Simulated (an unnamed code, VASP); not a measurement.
## Cross-check of BiAs between VASP and the unnamed code

Aim: how closely do two programs agree when they are given the same cell, functional and k mesh? The cell is generated by rule, not measured, and may not be a known phase. Of the first pair: The cell is taken from a series of runs on this material, whose earlier steps may have relaxed, scaled, displaced or heated it; both programs get it as it stands.

Main program and level: unnamed code; plane waves, with VASP 6.6.1 beside it; PBEsol.

## (1) Starting point

It takes space group Fm-3m (No. 225, cubic). The conventional cell has a = 5.943 Å, b = 5.943 Å, c = 5.943 Å, α = 90.00°, β = 90.00°, γ = 90.00°. Nearest to Bi lie 6 As at 2.97 Å. As has 6 Bi at 2.97 Å nearest. Farther neighbours are not listed.

As a file:

```cif
data_structure
_symmetry_space_group_name_H-M 'Fm-3m'
_symmetry_Int_Tables_number 225
_cell_length_a 5.9433
_cell_length_b 5.9433
_cell_length_c 5.9433
_cell_angle_alpha 90.000
_cell_angle_beta 90.000
_cell_angle_gamma 90.000
_cell_volume 209.93
loop_
_atom_site_label
_atom_site_type_symbol
_atom_site_symmetry_multiplicity
_atom_site_Wyckoff_symbol
_atom_site_fract_x
_atom_site_fract_y
_atom_site_fract_z
_atom_site_occupancy
Bi1 Bi 4 b 0.50000 0.50000 0.50000 1
As1 As 4 a 0.00000 0.00000 0.00000 1
```

## (2) VASP: relaxation of cell and atoms, PBEsol, pair 1

The relaxed volume is the usual yardstick between codes: in a stiff, nearly cubic crystal its relative difference is about their pressure difference at one cell divided by the bulk modulus.

Lines of VASP's logs that name or quote its potential files are left out.

Input file INCAR:

```
SYSTEM = BiAs
PREC = Accurate
ENCUT = 500
EDIFF = 1E-07
NELM = 120
ISMEAR = 0
SIGMA = 0.01
LREAL = .FALSE.
ALGO = Normal
GGA = PS
NBANDS = 16
LORBIT = 11
LWAVE = .FALSE.
LCHARG = .FALSE.
ISIF = 3
IBRION = 2
NSW = 80
EDIFFG = -0.005
LASPH = .TRUE.
GGA_COMPAT = .FALSE.
NELMIN = 4
```

Input file POSCAR:

```
BiAs
1.0
    2.1009890000      1.2130060000      3.4322740000
   -2.1009890000      1.2130060000      3.4322740000
    0.0000000000     -2.4260130000      3.4322740000
Bi As
1 1
Direct
    0.4999999716      0.4999999716      0.4999997655
    0.0000000000      0.0000000000      0.0000000000
```

Input file KPOINTS:

```
Automatic mesh
0
Gamma
12 12 12
0 0 0
```

PAW data sets: Bi_d and As (PBE family, release 64).

Launch:

```
mpirun -np 1 vasp_std
```

Numbers of over 12 decimals in the logs are rounded to 6 here.

The program printed:

```text
[banner, memory and clock lines left out]
running    1 mpi-ranks, on    1 nodes
 distrk:  each k-point on    1 cores,    1 groups
 distr:  one band on    1 cores,    1 groups

 POSCAR found type information on POSCAR BiAs
 POSCAR found :  2 types and       2 ions
|                                                                             |
|               ----> ADVICE to this user running VASP <----                  |
|                                                                             |
|     You enforced a specific xc type in the INCAR file but a different       |
|     [... a line on the potential file left out ...]
|     I HOPE YOU KNOW WHAT YOU ARE DOING!                                     |
|                                                                             |

 LDA part: xc-table for (Slater+PW92), standard interpolation
 POSCAR, INCAR and KPOINTS ok, starting setup
 FFT: planning ... GRIDC
 FFT: planning ... GRID_SOFT
 FFT: planning ... GRID
 WAVECAR not read
 entering main loop
       N       E                     dE             d eps       ncg     rms          rms(c)
DAV:   1     0.139716406056E+03    0.13972E+03   -0.10398E+04  6072   0.133E+03
DAV:   2    -0.487614814769E+00   -0.14020E+03   -0.13749E+03  6688   0.337E+02
DAV:   3    -0.938202083069E+01   -0.88944E+01   -0.88204E+01  7672   0.841E+01
DAV:   4    -0.957904644584E+01   -0.19703E+00   -0.19700E+00  7640   0.143E+01
DAV:   5    -0.958588072650E+01   -0.68343E-02   -0.68341E-02  8192   0.236E+00    0.230E+00
DAV:   6    -0.940288217858E+01    0.18300E+00   -0.59690E-01  9088   0.475E+00    0.120E+00
DAV:   7    -0.940192453404E+01    0.95764E-03   -0.64100E-02  7248   0.125E+00    0.567E-01
DAV:   8    -0.940125846267E+01    0.66607E-03   -0.56203E-03  7864   0.677E-01    0.856E-02
DAV:   9    -0.940107009633E+01    0.18837E-03   -0.13856E-03  8160   0.250E-01    0.518E-02
DAV:  10    -0.940107941852E+01   -0.93222E-05   -0.10698E-04  7368   0.621E-02    0.387E-02
DAV:  11    -0.940107594278E+01    0.34757E-05   -0.22551E-05  9368   0.323E-02    0.150E-02
DAV:  12    -0.940107477523E+01    0.11676E-05   -0.29868E-06  7712   0.105E-02    0.306E-03
DAV:  13    -0.940107468267E+01    0.92562E-07   -0.96711E-08  5224   0.373E-03
   1 F= -.94010747E+01 E0= -.94010747E+01  d E =-.940107E+01
 curvature:   0.00 expect dE= 0.000E+00 dE for cont linesearch  0.000E+00
 trial: gam= 0.00000 g(F)=  0.115E-41 g(S)=  0.745E-05 ort = 0.000E+00 (trialstep = 0.100E+01)
 search vector abs. value=  0.745E-05
 bond charge predicted
       N       E                     dE             d eps       ncg     rms          rms(c)
DAV:   1    -0.940116899288E+01   -0.94218E-04   -0.24214E-03  7784   0.742E-01    0.496E-02
DAV:   2    -0.940109844520E+01    0.70548E-04   -0.13618E-04  7808   0.185E-01    0.210E-02
DAV:   3    -0.940108304896E+01    0.15396E-04   -0.62732E-05  8152   0.114E-01    0.334E-03
DAV:   4    -0.940108286555E+01    0.18341E-06   -0.17938E-06  7144   0.138E-02    0.188E-03
DAV:   5    -0.940108243810E+01    0.42745E-06   -0.22891E-07  6640   0.694E-03    0.443E-04
DAV:   6    -0.940108240873E+01    0.29379E-07   -0.47310E-08  3712   0.303E-03
   2 F= -.94010824E+01 E0= -.94010824E+01  d E =-.772606E-05
 trial-energy change:   -0.000008  1 .order   -0.000005   -0.000007   -0.000003
 step:   1.1081(harm=  1.5076)  dis= 0.00000  next Energy=    -9.401083 (dE=-0.787E-05)
 reached required accuracy - stopping structural energy minimisation
```

Hardware: 1 MPI rank of Intel Xeon 6975P-C (Granite Rapids), shared host.

OUTCAR, selected parts (step 2):

```text
ion  position               nearest neighbor table
   1  0.500  0.500  0.500-   2 2.97   2 2.97   2 2.97   2 2.97   2 2.97   2 2.97
   2  0.000  0.000  0.000-   1 2.97   1 2.97   1 2.97   1 2.97   1 2.97   1 2.97

  LATTYP: Found a trigonal (rhomboedric) cell.
 ALAT       =     4.2030992310
 COS(alpha) =     0.5002667273

 Subroutine GETGRP returns: Found 12 space group operations
 (whereof 12 operations were pure point group operations)

The static configuration has the point symmetry D_3d.

 Found    189 irreducible k-points:

   k-points           NKPTS =    189   k-points in BZ     NKDIM =    189   number of bands    NBANDS=     16

   dimension x,y,z NGX =    32 NGY =   32 NGZ =   32
   dimension x,y,z NGXF=    64 NGYF=   64 NGZF=   64

   ENCUT  =  500.0 eV  36.75 Ry    6.06 a.u.   7.66  7.66  7.66*2*pi/ulx,y,z

   NELECT =      20.0000    total number of electrons

 k-points in reciprocal lattice and weights: Automatic mesh
   0.00000000  0.00000000  0.00000000       0.001
   0.08333333 -0.00000000  0.00000000       0.003
   0.16666667 -0.00000000  0.00000000       0.003
   0.25000000 -0.00000000 -0.00000000       0.003
   0.33333333 -0.00000000  0.00000000       0.003
   0.41666667 -0.00000000  0.00000000       0.003
   0.50000000 -0.00000000 -0.00000000       0.002
   0.08333333  0.08333333  0.00000000       0.003
   0.16666667  0.08333333  0.00000000       0.007
[...]
-0.41666667  0.50000000  0.41666667       0.003
   0.50000000  0.50000000  0.50000000       0.001

 average (electrostatic) potential at core
       1-104.3664       2 -47.7614

 E-fermi :   6.5050

 k-point     1 :       0.0000    0.0000    0.0000
  band No.  band energies     occupation
    ...
      6      -7.4406      2.00000
      7       0.2131      2.00000
      8       4.9003      2.00000
      9       4.9027      2.00000
     10       4.9027      2.00000
     11      10.3214      0.00000
     12      10.3214      0.00000
     13      10.3223      0.00000
     14      12.2527      0.00000
     15      12.2557      0.00000
    ...

 k-point     2 :       0.0833   -0.0000    0.0000
  band No.  band energies     occupation
    ...
      6      -7.3600      2.00000
      7      -0.0622      2.00000
      8       4.9215      2.00000
      9       4.9236      2.00000
     10       5.0337      2.00000
     11       9.8895      0.00000
     12       9.9647      0.00000
     13       9.9653      0.00000
     14      12.0664      0.00000
     15      12.4133      0.00000
    ...

 k-point     3 :       0.1667   -0.0000    0.0000
  band No.  band energies     occupation
    ...
      6      -7.1193      2.00000
      7      -0.7679      2.00000
      8       4.9905      2.00000
      9       4.9925      2.00000
     10       5.3170      2.00000
     11       9.0410      0.00000
     12       9.1892      0.00000
     13       9.1895      0.00000
     14      12.0093      0.00000
     15      12.8619      0.00000
    ...

  Total        0.0042341      0.0042341      0.0003911      0.0000000     -0.0000000      0.0000000
  in kB        0.1291694      0.1291693      0.0119313      0.0000000     -0.0000000      0.0000000
  external PRESSURE =       0.0900900 kB  Pullay stress =       0.0000000 kB

  energy-cutoff  :      500.00
  volume of cell :       52.52
      direct lattice vectors                 reciprocal lattice vectors
     2.101601821  1.213359812  3.432609056     0.237913764  0.137359602  0.097107877
    -2.101601821  1.213359812  3.432609056    -0.237913764  0.137359602  0.097107877
     0.000000000 -2.426720625  3.432609056     0.000000000 -0.274719204  0.097107837

 POSITION                                       TOTAL-FORCE (eV/Angst)
 -----------------------------------------------------------------------------------
      0.00000     -0.00000      5.14891         0.000000     -0.000000     -0.000000
      0.00000     -0.00000     10.29783        -0.000000      0.000000      0.000000
 -----------------------------------------------------------------------------------
    total drift:                               -0.000000     -0.000503      0.001006

  FREE ENERGIE OF THE ION-ELECTRON SYSTEM (eV)
  ---------------------------------------------------
  free  energy   TOTEN  =        -9.4010824087 eV

  energy  without entropy=       -9.4010824087  energy(sigma->0) =       -9.40108241

 reached required accuracy - stopping structural energy minimisation

 total charge
# of ion       s       p       d       tot
------------------------------------------
    1        1.565   1.193   9.951  12.709
    2        1.279   1.418   0.026   2.723
--------------------------------------------------
tot          2.843   2.611   9.978  15.432

[... 3 further parts left out ...]
```

CONTCAR:

```
BiAs
   1.00000000000000
     2.1016018210574985    1.2133598120702753    3.4326090556157021
    -2.1016018210574985    1.2133598120702753    3.4326090556157021
     0.0000000000000000   -2.4267206245298523    3.4326090556502020
  Bi              As
     1     1
Direct
     0.4999999715999977    0.4999999715999977    0.4999997655000001
     1.0000000000000000    1.0000000000000000    1.0000000000000000
```

## (3) the unnamed code: relaxation of cell and atoms, PBEsol, pair 1

The unnamed code runs on its default PAW (the set named soft_2) files.

The same cell, functional, mesh and smearing now go to the unnamed code, which takes its cutoff from its data sets.

Input file input.yaml:

```yaml
crystal:
  lattice:
    - [2.1009886142, 1.213006342, 3.4322735273]
    - [-2.1009886142, 1.213006342, 3.4322735273]
    - [0.0, -2.426012684, 3.4322735273]
  atoms:
    - { symbol: Bi, position: [0.5, 0.5, 0.5] }
    - { symbol: As, position: [0.0, 0.0, 0.0] }
kpoints:
  mp_grid: { grid: [12, 12, 12] }
hamiltonian:
  xc: pbesol
scf:
  occupations: { method: gaussian, width: 0.01 }
output:
  forces: true
  stress: true
  eigenvalues: true
  write_density: true
  write_potential: true
  elf: true
  volumetric_format: npy
relax:
  adjacent_minimum: "off"
  f_tol: 0.005
  max_steps: 80
  cell: { stress_tol: 0.05 }
```

Launch:

```
dft run input.yaml --threads 4 --pin off --max-ram 8192MiB --backend cpu --events-out ev --progress --plain --runs-dir out
```

The program printed:

```text
Engine: dft, aarch64-unknown-linux-gnu
Pseudopotentials: kind: paw
Pseudopotential: Bi, paw, valence charge 15, recommended cutoff 420 eV (normal), Bi.paw
Pseudopotential: As, paw, valence charge 15, recommended cutoff 420 eV (normal), As.paw
Functional definition: PBEsol
  exchange = pbesol_x
  correlation = pbesol_c
Crystal: 2 atoms, lattice volume = 52.483 Å³
Basis set: ecut = 420 eV, 965 PW (Γ), exchange–correlation on 60×60×60 points (8 copies of the dense FFT grid, shifted against one another)
Bands: 19, of which v1, the nominal top of the filled ones, is band 15 counted from 1 (14 counted from 0)
Symmetry: 12 space group operations
Space group: R-3m (ITA 166), of the structure as read, at distance tolerance 3.7e-5 Å
k-points: 189 of 1728
Non-local potential: Bi, projectors of the file, l = 0: 2, l = 1: 2, l = 2: 2, l = 3: 2
Non-local potential: As, projectors of the file, l = 0: 2, l = 1: 2, l = 2: 3, l = 3: 1
PAW form: soft (Blöchl's): semilocal exchange-correlation on the pseudo side does not see the compensation charge
PAW frozen core: Bi, regenerated for the run's functional, and the local potential with it (the file was generated under x = pbe(κ = 0.804, μ = 0.219515), c = pbe(β = 0.066725))
PAW frozen core: As, regenerated for the run's functional, and the local potential with it (the file was generated under x = pbe(κ = 0.804, μ = 0.219515), c = pbe(β = 0.066725))
PAW one-centre angular grid: Bi, 590 points (default); XC on 64 Gauss nodes
PAW one-centre angular grid: As, 590 points (default); XC on 64 Gauss nodes
Initial density: superposition of atomic densities (neutral atoms: chi_scale 0, normalization atom), corrected by the library's trained network
Initial wavefunctions: pseudopotential atomic-orbital guess
Functional: x = pbesol(κ = 0.804, μ = 0.123457), c = pbesol(β = 0.046)
SCF iter   1: F=—  HF=-17055.013923 eV  |F-HF|=—  |Δ(HF+E_count)|=         —  Δρ=1.13e-3  dr2=5.11e-4  ethr=1.77e-3  ⟨swp⟩=6.5  Hψ=16860  notcnv=0
preconditioner: auto → none  [insulator: Δε(μ)=0.088 eV  Ē_g=9.563 eV  σ=0.010 eV  W_gap=1.00  n_scr=14 (ndim 8)  ℏωp=16.2 eV  f_vac=0.000  D(μ)=0.00/eV (n_scr^D=0)  ε∞_Penn≈3.9]
SCF iter   2: F=—  HF=-17055.012823 eV  |F-HF|=—  |Δ(HF+E_count)|=   1.10e-3  Δρ=6.01e-4  dr2=1.17e-4  ethr=1.70e-6  ⟨swp⟩=3.0  Hψ=9427  notcnv=0
SCF iter   3: F=—  HF=-17055.012859 eV  |F-HF|=—  |Δ(HF+E_count)|=   3.63e-5  Δρ=1.69e-4  dr2=1.17e-5  ethr=3.92e-7  ⟨swp⟩=2.0  Hψ=5481  notcnv=0
SCF iter   4: F=—  HF=-17055.012863 eV  |F-HF|=—  |Δ(HF+E_count)|=   4.12e-6  Δρ=5.50e-5  dr2=1.00e-6  ethr=3.88e-8  ⟨swp⟩=2.0  Hψ=4700  notcnv=0
iter 5 did not close the SCF: its close was put off for the readings that it lacked (scf_convergence_deferred on its scf_iter line)
SCF iter   5: F=-17055.012864 eV  HF=-17055.012864 eV  |F-HF|=1.32e-9  |Δ(HF+E_count)|=   7.36e-7  Δρ=2.94e-6  dr2=3.60e-9  ethr=3.33e-9  ⟨swp⟩=2.0  Hψ=4588  notcnv=0
SCF iter   6: F=-17055.012864 eV  HF=-17055.012864 eV  |F-HF|=3.24e-10  |Δ(HF+E_count)|=  1.60e-10  Δρ=6.78e-7  dr2=2.18e-10  ethr=1.20e-11  ⟨swp⟩=6.0  Hψ=22728  notcnv=0
SCF 1 converged in 6 iterations: F = -17055.012864 eV  dr2 = 2.18e-10
  greatest PAW one-centre occupation: 0.999 electrons in one spin orbital (limit 2), on the As atom at site 1 (counted from 0), in its partial waves of l = 2
relax step   1: F+E_penalty+E_count = -17055.01286403 eV  Δ(F+E_penalty+E_count) = +0.000e0 eV  max|allowed force component| = 4.028e-28 eV/Å  Δτ_max = 0.0000 Å  P = -0.019 GPa  Ω = 52.483 Å³  (6 SCF iters, dr2 threshold 1.00e-7 eV, accepted)
Initial density: handed on by an earlier stage of this run
Initial wavefunctions: pseudopotential atomic-orbital guess (no wavefunctions were taken with the density)
iter 1 solved again at ethr=1.15e-7 eV; its pass at ethr=3.10e-3 eV (dr2=3.44e-5 eV) is discarded
SCF iter   1: F=—  HF=-17055.012869 eV  |F-HF|=—  |Δ(HF+E_count)|=         —  Δρ=9.13e-7  dr2=3.72e-10  ethr=1.15e-7  ⟨swp⟩=3.9  Hψ=27602  notcnv=0
eigensolver tolerance schedule: the retry pair's looser diagonalisation over-reported the residual by 92572.68 of it (diagonalisation noise at an unbounded share of the residual, at the tolerance the schedule requests for it); recorded, not acted on — ethr = c·dr2/N_el stays at c = 1.0e-1
preconditioner: auto → none  [insulator: Δε(μ)=0.087 eV  Ē_g=9.565 eV  σ=0.010 eV  W_gap=1.00  n_scr=14 (ndim 8)  ℏωp=16.2 eV  f_vac=0.000  D(μ)=0.00/eV (n_scr^D=0)  ε∞_Penn≈3.9]
SCF iter   2: F=—  HF=-17055.012864 eV  |F-HF|=—  |Δ(HF+E_count)|=   5.22e-6  Δρ=5.46e-7  dr2=1.67e-10  ethr=1.24e-12  ⟨swp⟩=4.0  Hψ=10190  notcnv=0
SCF iter   3: F=—  HF=-17055.012864 eV  |F-HF|=—  |Δ(HF+E_count)|=  1.16e-10  Δρ=2.94e-7  dr2=4.47e-11  ethr=1.00e-12  ⟨swp⟩=2.0  Hψ=4612  notcnv=0
iter 4 did not close the SCF: its close was put off for the readings that it lacked (scf_convergence_deferred on its scf_iter line)
SCF iter   4: F=-17055.012864 eV  HF=-17055.012864 eV  |F-HF|=0.00e0  |Δ(HF+E_count)|=  2.18e-11  Δρ=7.05e-8  dr2=2.27e-12  ethr=1.00e-12  ⟨swp⟩=2.4  Hψ=5513  notcnv=0
iter 5 did not close the SCF: its close was put off for the readings that it lacked (scf_convergence_deferred on its scf_iter line)
SCF iter   5: F=-17055.012864 eV  HF=-17055.012864 eV  |F-HF|=3.64e-12  |Δ(HF+E_count)|=  3.64e-12  Δρ=9.38e-9  dr2=2.32e-14  ethr=1.00e-12  ⟨swp⟩=1.0  Hψ=3591  notcnv=0
iter 6 did not close the SCF: its close was put off for the readings that it lacked (scf_convergence_deferred on its scf_iter line)
SCF iter   6: F=-17055.012864 eV  HF=-17055.012864 eV  |F-HF|=3.64e-12  |Δ(HF+E_count)|=    0.00e0  Δρ=8.22e-9  dr2=3.41e-14  ethr=1.00e-12  ⟨swp⟩=1.0  Hψ=3591  notcnv=0  recentre
iter 7 did not close the SCF: its close was put off for the readings that it lacked (scf_convergence_deferred on its scf_iter line)
SCF iter   7: F=-17055.012864 eV  HF=-17055.012864 eV  |F-HF|=3.64e-12  |Δ(HF+E_count)|=  3.64e-12  Δρ=1.80e-9  dr2=7.44e-16  ethr=1.00e-12  ⟨swp⟩=1.0  Hψ=3591  notcnv=0
SCF iter   8: F=-17055.012864 eV  HF=-17055.012864 eV  |F-HF|=0.00e0  |Δ(HF+E_count)|=  7.28e-12  Δρ=5.77e-10  dr2=1.68e-16  ethr=1.00e-12  ⟨swp⟩=2.7  Hψ=11169  notcnv=0
SCF 2 converged in 8 iterations: F = -17055.012864 eV  dr2 = 1.68e-16
relax step   2: F+E_penalty+E_count = -17055.01286403 eV  Δ(F+E_penalty+E_count) = -2.510e-10 eV  max|allowed force component| = 4.071e-28 eV/Å  Δτ_max = 0.0000 Å  P = -0.019 GPa  Ω = 52.483 Å³  stress off target by 3.55e-2 GPa  SCF on the basis re-selected at this cell (its energy is not comparable with the rows above)  (8 SCF iters)
basis re-selected at this cell: Δ(F+E_penalty+E_count) = -2.510e-10 eV, ΔP = -0.000 GPa vs the last step (what re-selecting the basis moved, of the pressure what is left beyond the Pulay correction that the steps carried, after the strain that the cell walked since its last selection, with what the two solves' SCF thresholds leave and, on support functions, any second-order correction that the steps lacked; it is no  [...]
SCF converged after 8 iterations
Free energy (F): -17055.012864 eV
Harris-Foulkes:  -17055.012864 eV  (|F-HF|=0.00e0)
Internal energy: -17055.012864 eV  (E = F + TS)
E sigma→0 (E₀):  -17055.012864 eV
Fermi energy:    10.957330 eV
--- Per-component energies (eV) ---
  E_band       = -312.979314
  E_kinetic    = 405.296541
  E_local      = -3128.458070  (includes V_loc(G=0)·N_el)
  E_nonlocal   = -105.616596
  E_hartree    = 1397.632668
  E_xc         = -229.476376
  E_vxc        = -223.978345  (∫ρ·V_xc dr)
  E_paw        = -12302.000629  (= ΣΔE_a)
  E_vpaw       = -55.487724  (= ΣTr[D̂ρ^β])
  E_aug_tail   = -0.000456  (compensation charges beyond the density's cutoff)
  E_ewald      = -3093.446126
  E_core_change = 1.056181  (= ΣΔE_core)
  E_smearing   = -0.000000  (= −TS)
  E_closure    = 0.000000  (closes the sum)
  Σ components = -17055.012864   (vs F -17055.012864, Δ=0.00e0)
--- Forces (eV/Å), atoms counted from 1 ---
  atom   1  Bi     0.00000000     0.00000000    -0.00000000
  atom   2  As     0.00000000     0.00000000     0.00000000
  max |Σ_I F_I| component: 8.01e-28 eV/Å
--- Stress (GPa, compression-positive) ---
       -0.011019       0.000000      -0.000000
       -0.000000      -0.011019       0.000000
        0.000000      -0.000000      -0.035462
  P = ⅓ Tr σ = -0.0192 GPa (-0.192 kbar)
--- Band table (eV; the first three rows and the last of 189) ---
  k-point 0: bands = [... 11 lower, 4.6650, 9.3446, 9.3493, 9.3493, 14.7722, 14.7722, 14.7738, 16.7086]
  k-point 1: bands = [... 11 lower, 4.3894, 9.3661, 9.3702, 9.4805, 14.3401, 14.4155, 14.4166, 16.5214]
  k-point 2: bands = [... 11 lower, 3.6829, 9.4352, 9.4390, 9.7648, 13.4912, 13.6397, 13.6402, 16.4618]
  k-point 188: bands = [... 11 lower, 0.0142, 10.2728, 10.2728, 10.7588, 11.0036, 11.0090, 11.0090, 19.8667]
--- Relaxed structure (1 steps of the walk, 1 accepted, 1 SCFs on fresh bases) ---
  F+E_penalty+E_count = -17055.01286403 eV   max|allowed force component| = 4.071e-28 eV/Å   (the final SCF, on the basis selected at the relaxed cell)
  cell:  # Å, volume = 52.4832 Å³
    - [2.100989, 1.213006, 3.4322735273]
    - [-2.100989, 1.213006, 3.4322735273]
    - [0.0, -2.426013, 3.4322735273]
  atoms:
    - { symbol: Bi, position: [0.500000, 0.500000, 0.500000] }
    - { symbol: As, position: [0.0, 0.0, 0.0] }
```

The job ended after 5.1 s (4 threads of Arm Neoverse V2, shared host; peak memory 0.49 GiB).

## (4) Differences

Known differences besides the potentials themselves: the data sets hold 30 valence electrons in the unnamed code (on its default PAW (the set named soft_2) files) and 20 in VASP; the cutoff is 420 eV in the unnamed code and 500 eV in VASP; the unnamed code makes its cores anew for this functional, VASP keeps those of its PBE data sets; the unnamed code adds a Pulay correction to the stress that steers its cell, VASP none. Total energies have different zeros and are not compared.

Both answers:

```tsv
quantity	unnamed code	VASP	difference
volume (Å³)	52.48	52.52	-0.07 %
edge a after relaxation, in the typed setting (Å)	4.203	4.204	-0.02 %
```

(Part 1 of 2 ends here.)

[Lines on the potential files, build, host, timing and source positions are cut from VASP's logs without a mark.]

[Logs are printed without paths, hosts, clocks, repeated set-up lines and the standing remarks that a program may print on its own settings, such as how far it seeks lower states.]

[Hosts, paths, dates, database ids (printed as entryN), source tags and the programs' standing remarks are cut or masked in the printed files.]

[VASP runs that did not converge can be left out without a line of their own.]
